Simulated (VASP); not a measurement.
# BaSr2MgH4 (P4/mmm) in VASP: a series of runs

The runs below take BaSr2MgH4 through single point, with PBE.

All numbers are computed with VASP 6.6.1; they aren't measurements. Logs are shortened: lines on timing, memory, paths and dates and some standing lists are left out, and cuts for length are marked.

## (1) The structure

The structure is tetragonal, space group P4/mmm (No. 123). The conventional cell has a = 3.870 Å, b = 3.870 Å, c = 12.620 Å, α = 90.00°, β = 90.00°, γ = 90.00°. Ba (site symmetry 4/mmm) is surrounded by 4 Ba at 3.87 Å. Around Sr (site symmetry 4mm) lie 4 H at 2.37 Å. Around Mg (site symmetry 4/mmm) lie 8 H at 2.27 Å. H (site symmetry 2mm) has 2 Mg at 2.27 Å and 2 Sr at 2.37 Å and 1 H at 2.37 Å as nearest neighbours.

The cell was built by a generator and needn't be a form met in nature.

## (2) Single point, PBE

INCAR

```
PREC = Accurate
ENCUT = 520
EDIFF = 1E-6
ISMEAR = 0
SIGMA = 0.1
LREAL = F
LASPH = T
NELM = 100
ALGO = Fast
ISIF = 2
LWAVE = F
LCHARG = F
GGA = PE
NBANDS = 28
```

KPOINTS

```
regular mesh
0
Gamma
  10 10 4
```

POSCAR

```
BaSr2MgH4
1.0
    3.8700071614      0.0000000000      0.0000000000
    0.0000000000      3.8700071614      0.0000000000
    0.0000000000      0.0000000000     12.6200779118
Ba Sr Mg H
1 2 1 4
Direct
    0.0000000000      0.0000000000      0.5000000000
    0.5000000000      0.5000000000      0.7970122074
    0.5000000000      0.5000000000      0.2029877926
    0.0000000000      0.0000000000      0.0000000000
    0.5000000000      0.0000000000      0.9059226539
    0.0000000000      0.5000000000      0.9059226539
    0.5000000000      0.0000000000      0.0940773461
    0.0000000000      0.5000000000      0.0940773461
```

Potentials or basis: VASP PAW PBE potentials, release 64 (Ba_sv, Sr_sv, Mg, H).

Run with:

```
$ cat potpaw_PBE.64/Ba_sv/POTCAR potpaw_PBE.64/Sr_sv/POTCAR potpaw_PBE.64/Mg/POTCAR potpaw_PBE.64/H/POTCAR > POTCAR
$ mpirun -np 1 vasp_std > vasp.out
```

OUTCAR:

```text
PREC = Accurate
   ENCUT = 520
   EDIFF = 1E-6
   ISMEAR = 0
   LREAL = F
   LASPH = T
   NELM = 100
   ISIF = 2
   GGA = PE

 ion  position               nearest neighbor table
   1  0.000  0.000  0.500-   2 4.64   3 4.64   2 4.64   3 4.64   2 4.64   3 4.64   2 4.64   3 4.64

   2  0.500  0.500  0.797-   5 2.37   6 2.37   5 2.37   6 2.37   4 3.75   4 3.75   4 3.75   4 3.75
                             1 4.64   1 4.64   1 4.64   1 4.64   3 5.12
   3  0.500  0.500  0.203-   7 2.37   8 2.37   7 2.37   8 2.37   4 3.75   4 3.75   4 3.75   4 3.75
                             1 4.64   1 4.64   1 4.64   1 4.64   2 5.12
   4  0.000  0.000  0.000-   5 2.27   6 2.27   7 2.27   8 2.27   6 2.27   8 2.27   5 2.27   7 2.27
                             2 3.75   3 3.75   2 3.75   3 3.75   2 3.75   3 3.75   2 3.75   3 3.75
   5  0.500  0.000  0.906-   4 2.27   4 2.27   2 2.37   2 2.37
   6  0.000  0.500  0.906-   4 2.27   4 2.27   2 2.37   2 2.37
   7  0.500  0.000  0.094-   4 2.27   4 2.27   3 2.37   3 2.37
   8  0.000  0.500  0.094-   4 2.27   4 2.27   3 2.37   3 2.37

  LATTYP: Found a simple tetragonal cell.
 ALAT       =     3.8700071614
 C/A-ratio  =     3.2609960099

  Lattice vectors:

 A1 = (   3.8700071614,   0.0000000000,   0.0000000000)
 A2 = (   0.0000000000,   3.8700071614,   0.0000000000)
 A3 = (   0.0000000000,   0.0000000000,  12.6200779118)

Analysis of symmetry for initial positions (statically):
=====================================================================
 Subroutine PRICEL returns:
 Original cell was already a primitive cell.

 Routine SETGRP: Setting up the symmetry group for a
 simple tetragonal supercell.

 Subroutine GETGRP returns: Found 16 space group operations
 (whereof 16 operations were pure point group operations)
 out of a pool of 16 trial point group operations.

The static configuration has the point symmetry D_4h.

Analysis of symmetry for dynamics (positions and initial velocities):
=====================================================================
 Subroutine PRICEL returns:
 Original cell was already a primitive cell.

 Routine SETGRP: Setting up the symmetry group for a
 simple tetragonal supercell.

 Subroutine GETGRP returns: Found 16 space group operations
 (whereof 16 operations were pure point group operations)
 out of a pool of 16 trial point group operations.

The dynamic configuration has the point symmetry D_4h.

 Subroutine INISYM returns: Found 16 space group operations
 (whereof 16 operations are pure point group operations),
 and found     1 'primitive' translations

----------------------------------------------------------------------------------------

                                     Primitive cell

  volume of cell :     189.0103

  direct lattice vectors                    reciprocal lattice vectors
     3.870007161  0.000000000  0.000000000     0.258397455  0.000000000  0.000000000
     0.000000000  3.870007161  0.000000000     0.000000000  0.258397455  0.000000000
     0.000000000  0.000000000 12.620077912     0.000000000  0.000000000  0.079238813

  length of vectors
     3.870007161  3.870007161 12.620077912     0.258397455  0.258397455  0.079238813

  position of ions in fractional coordinates (direct lattice)
     0.000000000  0.000000000  0.500000000
     0.500000000  0.500000000  0.797012207
     0.500000000  0.500000000  0.202987793
     0.000000000  0.000000000  0.000000000
     0.500000000  0.000000000  0.905922654
     0.000000000  0.500000000  0.905922654
     0.500000000  0.000000000  0.094077346
     0.000000000  0.500000000  0.094077346

  ion indices of the primitive-cell ions
   primitive index   ion index
                 1           1
                 2           2
                 3           3
                 4           4
                 5           5
                 6           6
                 7           7
                 8           8

----------------------------------------------------------------------------------------

 KPOINTS: regular mesh

Automatic generation of k-mesh.
 Grid dimensions read from file:
 generate k-points for:   10   10    4

 Generating k-lattice:

  Cartesian coordinates                     Fractional coordinates (reciprocal lattice)
     0.025839745  0.000000000  0.000000000     0.100000000  0.000000000  0.000000000
     0.000000000  0.025839745  0.000000000     0.000000000  0.100000000  0.000000000
     0.000000000  0.000000000  0.019809703     0.000000000  0.000000000  0.250000000

  Length of vectors
     0.025839745  0.025839745  0.019809703

  Shift w.r.t. Gamma in fractional coordinates (k-lattice)
     0.000000000  0.000000000  0.000000000

 Subroutine IBZKPT returns following result:
 ===========================================

 Found     63 irreducible k-points:

 Following reciprocal coordinates:
            Coordinates               Weight
  0.000000  0.000000  0.000000      1.000000
  0.100000  0.000000  0.000000      4.000000
  0.200000  0.000000  0.000000      4.000000
  0.300000  0.000000  0.000000      4.000000
  0.400000  0.000000  0.000000      4.000000
  0.500000  0.000000  0.000000      2.000000
[... 16 lines left out ...]
  0.100000  0.000000  0.250000      8.000000
  0.200000  0.000000  0.250000      8.000000
 [... further k-points ...]
   k-points           NKPTS =     63   k-points in BZ     NKDIM =     63   number of bands    NBANDS=     28
   number of dos      NEDOS =    301   number of ions     NIONS =      8
   total plane-waves  NPLWV =  86400
   dimension x,y,z NGX =    30 NGY =   30 NGZ =   96
   dimension x,y,z NGXF=    60 NGYF=   60 NGZF=  192
   ions per type =               1   2   1   4
   NGX,Y,Z   is equivalent  to a cutoff of  12.89, 12.89, 12.65 a.u.
   NGXF,Y,Z  is equivalent  to a cutoff of  25.77, 25.77, 25.29 a.u.
 SYSTEM =  unknown system
   PREC   = accura    normal or accurate (medium, high low for compatibility)
   ISTART =      0    job   : 0-new  1-cont  2-samecut
   ICHARG =      2    charge: 1-file 2-atom 10-const
   ISPIN  =      1    spin polarized calculation?
   LNONCOLLINEAR =      F non collinear calculations
   LSORBIT =      F    spin-orbit coupling
   LASPH  =      T    aspherical Exc in radial PAW
   ENCUT  =  520.0 eV  38.22 Ry    6.18 a.u.   7.20  7.20 23.46*2*pi/ulx,y,z
   NELM   =    100;   NELMIN=  2; NELMDL= -5     # of ELM steps
   EDIFF  = 0.1E-05   stopping-criterion for ELM
   LREAL  =      F    real-space projection
   EDIFFG = 0.1E-04   stopping-criterion for IOM
   NSW    =      0    number of steps for IOM
   IBRION =     -1    ionic relax: 0-MD 1-quasi-New 2-CG
   NFREE  =      0    steps in history (QN), initial steepest desc. (CG)
   ISIF   =      2    stress and relaxation
   ISYM   =      2    0-nonsym 1-usesym 2-fastsym
   POTIM  = 0.5000    time-step for ionic-motion
   TEBEG  =    0.0;   TEEND  =   0.0 temperature during run
   PSTRESS=    0.0 pullay stress
   NELECT =      36.0000    total number of electrons
   NUPDOWN=      -1.0000    fix difference up-down
   EMIN   =  10.00;   EMAX   =-10.00  energy-range for DOS
   EFERMI =   0.00;   METHOD = LEGACY
   ISMEAR =     0;   SIGMA  =   0.10  broadening in eV -4-tet -1-fermi 0-gaus
   EFERMI_NEDOS =   21; number of points for ismear=-14 and -15
   IALGO  =     68    algorithm
   IMIX   =      4    mixing-type and parameters
     AMIX     =   0.40;   BMIX     =  1.00
     AMIX_MAG =   1.60;   BMIX_MAG =  1.00
  volume/ion in A,a.u.               =      23.63       159.44
  Fermi-wavevector in a.u.,A,eV,Ry     =   0.941920  1.779970 12.071258  0.887212
  Thomas-Fermi vector in A             =   2.069478
   LORBIT       =      0    0 simple, 1 ext, 2 COOP (PROOUT), +10 PAW based schemes
   GGA     = PE    functional components
   LHFCALC =     F    Hartree Fock is set to
   AEXX    =    0.0000 exact exchange contribution
   IVDW    =     0    specifies the selected vdW correction
   LEPSILON=     F    determine dielectric tensor
   LRPA    =     F    only Hartree local field effects (RPA)
 non-spin polarized calculation
 RMM-DIIS sequential band-by-band and
 Gauss-broadening in eV      SIGMA  =   0.10
  energy-cutoff  :      520.00
  volume of cell :      189.01
 maximum number of plane-waves:      5124
 NGX is ok and might be reduce to    30
   NGX = 15   NGY = 15   NGZ = 47

 number of electron      36.0000003 magnetization

 Free energy of the ion-electron system (eV)
  ---------------------------------------------------
  ext. energy  EPLUGINS =         0.00000000
  ---------------------------------------------------
  free energy    TOTEN  =       -21.53571117 eV

  energy without entropy =      -21.51901852  energy(sigma->0) =      -21.52736484

 E-fermi :   1.6892     XC(G=0):  -7.9011

 val. band max:        1.6832222075   @ k =   0.5000   0.4000   0.2500
 cond. band min:       1.6912345021   @ k =   0.2000   0.0000   0.0000
 fundamental gap:      0.0080122946
 Fermi energy:         1.6892444671

 k-point     1 :       0.0000    0.0000    0.0000
  band No.  band energies     occupation
      1     -33.8536      2.00000
      2     -33.8534      2.00000
      3     -27.0453      2.00000
      4     -15.9364      2.00000
      5     -15.9221      2.00000
      6     -15.7715      2.00000
[... 20 lines left out ...]
     27       5.2811      0.00000
     28       6.0101      0.00000

 k-point     2 :       0.1000    0.0000    0.0000
  band No.  band energies     occupation
      1     -33.8518      2.00000
      2     -33.8516      2.00000
      3     -27.0382      2.00000
      4     -15.9320      2.00000
      5     -15.9179      2.00000
      6     -15.8027      2.00000
[... 674 lines left out ...]
 k-point    24 :       0.2000    0.0000    0.2500
  band No.  band energies     occupation
      1     -33.8471      2.00000
      2     -33.8469      2.00000
      3     -27.0196      2.00000
      4     -15.9240      2.00000
      5     -15.9108      2.00000
      6     -15.8798      2.00000
[... 20 lines left out ...]
     27       5.7081      0.00000
     28       5.9742      0.00000

 [... further k-points ...]

------------------------ aborting loop because EDIFF is reached ----------------------------------------

  FORCE on cell =-STRESS in cart. coord.  units (eV):
  Direction    XX          YY          ZZ          XY          YZ          ZX
  --------------------------------------------------------------------------------------
  -------------------------------------------------------------------------------------
  Total        0.0257300      0.0257300     -0.0142176      0.0000000     -0.0000000      0.0000000
  in kB        0.2181044      0.2181044     -0.1205177      0.0000000     -0.0000000      0.0000000
  external PRESSURE =       0.1052304 kB  Pullay stress =       0.0000000 kB

 VOLUME and BASIS-vectors are now :
 -----------------------------------------------------------------------------
  energy-cutoff  :      520.00
  volume of cell :      189.01
      direct lattice vectors                 reciprocal lattice vectors
     3.870007161  0.000000000  0.000000000     0.258397455  0.000000000  0.000000000
     0.000000000  3.870007161  0.000000000     0.000000000  0.258397455  0.000000000
     0.000000000  0.000000000 12.620077912     0.000000000  0.000000000  0.079238813

 POSITION                                       TOTAL-FORCE (eV/Angst)
 -----------------------------------------------------------------------------------
      0.00000      0.00000      6.31004        -0.000000     -0.000000      0.000000
      1.93500      1.93500     10.05836        -0.000000      0.000000     -0.002104
      1.93500      1.93500      2.56172         0.000000     -0.000000      0.002104
      0.00000      0.00000      0.00000        -0.000000     -0.000000      0.000000
      1.93500      0.00000     11.43281        -0.000000     -0.000000      0.010004
      0.00000      1.93500     11.43281        -0.000000     -0.000000      0.010004
      1.93500      0.00000      1.18726        -0.000000     -0.000000     -0.010004
      0.00000      1.93500      1.18726        -0.000000     -0.000000     -0.010004
 -----------------------------------------------------------------------------------
    total drift:                                0.000000      0.000000     -0.000000

  FREE ENERGIE OF THE ION-ELECTRON SYSTEM (eV)
  ---------------------------------------------------
  free  energy   TOTEN  =       -21.5357111734 eV

  energy  without entropy=      -21.5190185166  energy(sigma->0) =      -21.52736484
```

It took 8.5 min on 1 thread of Intel Xeon 6975P-C (Granite Rapids), shared host; peak memory 0.55 GiB.

What came out:

```
Free energy            : -21.5357 eV
Pressure               : 0.0 GPa
Largest force          : 0.010 eV/Å
Band gap on the k mesh : none (metal or under the smearing width)
```

Forces on the atoms (eV/Å):
```
Ba   0.000  0.000  0.000
Sr   0.000  0.000 -0.002
Sr   0.000  0.000  0.002
Mg   0.000  0.000  0.000
H    0.000  0.000  0.010
H    0.000  0.000  0.010
H    0.000  0.000 -0.010
H    0.000  0.000 -0.010
```

Spin-orbit coupling is left out, which matters for the levels of Ba.

## (3) Single point, PBE (species swapped into the YBi2BrO4 type (P4/mmm, No. 123))

INCAR

```
PREC = Accurate ; ENCUT = 520
EDIFF = 1E-6 ; ISMEAR = 0
SIGMA = 0.1 ; LREAL = F
LASPH = T ; NELM = 100
ALGO = Fast ; ISIF = 2
LWAVE = F ; LCHARG = F
GGA = PE ; NBANDS = 28
```

KPOINTS

```
Automatic mesh
0
Gamma
  10 10 4
```

POSCAR is that of step 2.

Potentials or basis: VASP PAW PBE potentials, release 64 (Ba_sv, Sr_sv, Mg, H).

Run with:

```
$ cat potpaw_PBE.64/Ba_sv/POTCAR potpaw_PBE.64/Sr_sv/POTCAR potpaw_PBE.64/Mg/POTCAR potpaw_PBE.64/H/POTCAR > POTCAR
$ mpirun -np 1 vasp_std > vasp.out
```

OUTCAR:

```text
PREC = Accurate
   ENCUT = 520
   EDIFF = 1E-6
   ISMEAR = 0
   LREAL = F
   LASPH = T
   NELM = 100
   ISIF = 2
   GGA = PE

 ion  position               nearest neighbor table
   1  0.000  0.000  0.500-   2 4.64   3 4.64   2 4.64   3 4.64   2 4.64   3 4.64   2 4.64   3 4.64

   2  0.500  0.500  0.797-   5 2.37   6 2.37   5 2.37   6 2.37   4 3.75   4 3.75   4 3.75   4 3.75
                             1 4.64   1 4.64   1 4.64   1 4.64   3 5.12
   3  0.500  0.500  0.203-   7 2.37   8 2.37   7 2.37   8 2.37   4 3.75   4 3.75   4 3.75   4 3.75
                             1 4.64   1 4.64   1 4.64   1 4.64   2 5.12
   4  0.000  0.000  0.000-   5 2.27   6 2.27   7 2.27   8 2.27   6 2.27   8 2.27   5 2.27   7 2.27
                             2 3.75   3 3.75   2 3.75   3 3.75   2 3.75   3 3.75   2 3.75   3 3.75
   5  0.500  0.000  0.906-   4 2.27   4 2.27   2 2.37   2 2.37
   6  0.000  0.500  0.906-   4 2.27   4 2.27   2 2.37   2 2.37
   7  0.500  0.000  0.094-   4 2.27   4 2.27   3 2.37   3 2.37
   8  0.000  0.500  0.094-   4 2.27   4 2.27   3 2.37   3 2.37

  LATTYP: Found a simple tetragonal cell.
 ALAT       =     3.8700071614
 C/A-ratio  =     3.2609960099

  Lattice vectors:

 A1 = (   3.8700071614,   0.0000000000,   0.0000000000)
[... 195 lines left out ...]
 cond. band min:       1.6912345021   @ k =   0.2000   0.0000   0.0000
 fundamental gap:      0.0080122946
 Fermi energy:         1.6892444671

 k-point     1 :       0.0000    0.0000    0.0000
  band No.  band energies     occupation
      1     -33.8536      2.00000
      2     -33.8534      2.00000
      3     -27.0453      2.00000
      4     -15.9364      2.00000
      5     -15.9221      2.00000
      6     -15.7715      2.00000
[... 733 lines left out ...]
     27       5.7081      0.00000
     28       5.9742      0.00000

 [... further k-points ...]
[... 5 lines left out ...]
  --------------------------------------------------------------------------------------
  -------------------------------------------------------------------------------------
  Total        0.0257300      0.0257300     -0.0142176      0.0000000     -0.0000000      0.0000000
  in kB        0.2181044      0.2181044     -0.1205177      0.0000000     -0.0000000      0.0000000
  external PRESSURE =       0.1052304 kB  Pullay stress =       0.0000000 kB

 VOLUME and BASIS-vectors are now :
 -----------------------------------------------------------------------------
  energy-cutoff  :      520.00
  volume of cell :      189.01
      direct lattice vectors                 reciprocal lattice vectors
     3.870007161  0.000000000  0.000000000     0.258397455  0.000000000  0.000000000
     0.000000000  3.870007161  0.000000000     0.000000000  0.258397455  0.000000000
     0.000000000  0.000000000 12.620077912     0.000000000  0.000000000  0.079238813

 POSITION                                       TOTAL-FORCE (eV/Angst)
 -----------------------------------------------------------------------------------
      0.00000      0.00000      6.31004        -0.000000     -0.000000      0.000000
      1.93500      1.93500     10.05836        -0.000000      0.000000     -0.002104
      1.93500      1.93500      2.56172         0.000000     -0.000000      0.002104
      0.00000      0.00000      0.00000        -0.000000     -0.000000      0.000000
      1.93500      0.00000     11.43281        -0.000000     -0.000000      0.010004
      0.00000      1.93500     11.43281        -0.000000     -0.000000      0.010004
      1.93500      0.00000      1.18726        -0.000000     -0.000000     -0.010004
      0.00000      1.93500      1.18726        -0.000000     -0.000000     -0.010004
 -----------------------------------------------------------------------------------
    total drift:                                0.000000      0.000000     -0.000000

  FREE ENERGIE OF THE ION-ELECTRON SYSTEM (eV)
  ---------------------------------------------------
  free  energy   TOTEN  =       -21.5357111734 eV

  energy  without entropy=      -21.5190185166  energy(sigma->0) =      -21.52736484
```

It took 7.6 min on 1 thread of Intel Xeon 6975P-C (Granite Rapids), shared host; peak memory 0.55 GiB.

What came out:

```yaml
Free_energy: -21.5357 eV
Pressure: 0.0 GPa
Largest_force: 0.010 eV/Å
Band_gap_on_the_k_mesh: none (metal or under the smearing width)
```

Forces in eV/Å, atoms in the order of the input:
```
Ba   0.000  0.000  0.000
Sr   0.000  0.000 -0.002
Sr   0.000  0.000  0.002
Mg   0.000  0.000  0.000
H    0.000  0.000  0.010
H    0.000  0.000  0.010
H    0.000  0.000 -0.010
H    0.000  0.000 -0.010
```

Levels at points of the mesh, in eV from the Fermi level:
```
           k point  band 15  band 16  band 17  band 18  band 19  band 20  band 21  band 22
(0.00, 0.00, 0.00)    -2.74    -2.22    -1.66    -0.50    -0.29     0.46     1.52     2.11
(0.50, 0.00, 0.00)    -3.17    -3.09    -0.28    -0.18     0.82     0.95     1.05     1.70
(0.50, 0.50, 0.00)    -2.53    -2.53    -1.09    -0.77    -0.09     0.77     0.77     1.75
(0.00, 0.00, 0.50)    -2.74    -2.02    -1.66    -1.02     0.10     0.47     1.27     2.41
(0.50, 0.00, 0.50)    -3.17    -3.07    -0.29    -0.27     0.94     1.02     1.06     1.64
(0.50, 0.50, 0.50)    -2.53    -2.53    -1.06    -0.76    -0.21     0.76     0.76     1.56
```

Spin-orbit coupling is left out, which matters for the levels of Ba.
